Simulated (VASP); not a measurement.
Data:

```yaml
crystal:
  lattice:
    - [1.90549, -3.30041, 0.00000]
    - [1.90549, 3.30041, 0.00000]
    - [0.00000, 0.00000, 6.37768]
  atoms:
    - { symbol: Zr, position: [0.00000, 0.00000, 0.00000] }
    - { symbol: Se, position: [0.33333, 0.66667, 0.24474] }
    - { symbol: Se, position: [0.66667, 0.33333, 0.75526] }
```

These are r2SCAN meta-GGA, VASP's PBE PAW potentials (set 64) (plane waves; VASP) values and carry that method's errors. Run with 400 eV cut-off, 6×6×3 Γ-centred mesh, Gaussian smearing of 0.050 eV, potentials Zr_sv Se.

Estimate the energy per atom (σ→0).

```json
{
 "energy per atom (σ→0)": "-18.700 eV/atom"
}
```

The absolute energy has meaning only against runs of the same code, potentials and settings.

The compound is ZrSe2 in the 1T layered structure. It was relaxed first, which changed the volume by +6 %. The start is the result of an earlier pass.
